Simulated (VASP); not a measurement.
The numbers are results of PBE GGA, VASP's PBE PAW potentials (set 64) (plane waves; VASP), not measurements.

The input files of a VASP run:

INCAR:
```
ALGO = Normal
EDIFF = 1E-6
ENCUT = 460
GGA = PE
ISIF = 2
ISMEAR = -1
LASPH = .TRUE.
LCHARG = .FALSE.
LMAXMIX = 4
LREAL = .FALSE.
LWAVE = .FALSE.
NELM = 100
PREC = Accurate
SIGMA = 0.05
SYSTEM = BaSnO3
```

KPOINTS:
```
Automatic mesh
0
Gamma
6 6 6
0.5 0.5 0.5
```

File POSCAR:
```
BaSnO3
1
    4.1434700000     0.0000000000     0.0000000000
    0.0000000000     4.1434700000     0.0000000000
    0.0000000000     0.0000000000     4.1434700000
Ba Sn O
1 1 3
Direct
  0.5000000000   0.5000000000   0.5000000000
  0.0000000000   0.0000000000   0.0000000000
  0.0000000000   0.5000000000   0.0000000000
  0.5000000000   0.0000000000   0.0000000000
  0.0000000000   0.0000000000   0.5000000000
```

POTCAR, in this order: Ba_sv Sn_d O (PBE.64 set). Program: vasp_std.

At this cut-off the stress carries a Pulay error, which pulls relaxed volumes low.

### Question
What does the run give for the energy per atom (σ→0), pressure?

### Answer

```json
{
 "energy per atom (σ→0)": "-6.281 eV/atom",
 "pressure": "4.05 GPa"
}
```

### OSZICAR
```
...
DAV:   8    -0.314141367027E+02    0.32356E-01   -0.26028E-01   751   0.382E+00    0.686E-01
DAV:   9    -0.314056748005E+02    0.84619E-02   -0.65107E-02   792   0.253E+00    0.146E-01
DAV:  10    -0.314063974827E+02   -0.72268E-03   -0.48892E-03   710   0.783E-01    0.571E-02
DAV:  11    -0.314064298887E+02   -0.32406E-04   -0.86995E-04   807   0.305E-01    0.268E-02
DAV:  12    -0.314064221623E+02    0.77265E-05   -0.55314E-05   637   0.595E-02    0.147E-02
DAV:  13    -0.314064190588E+02    0.31035E-05   -0.21507E-05   734   0.308E-02    0.230E-03
DAV:  14    -0.314064189439E+02    0.11486E-06   -0.70805E-07   328   0.831E-03
   1 F= -.31406419E+02 E0= -.31406419E+02  d E =-.235647E-07
```

The structure comes from a computed database's BaSnO3 entry; how it stands against other phases isn't given here. The cell was not relaxed at this level. The run is one of a series of settings (ENCUT = 460 against the base run), some of them coarse on purpose.
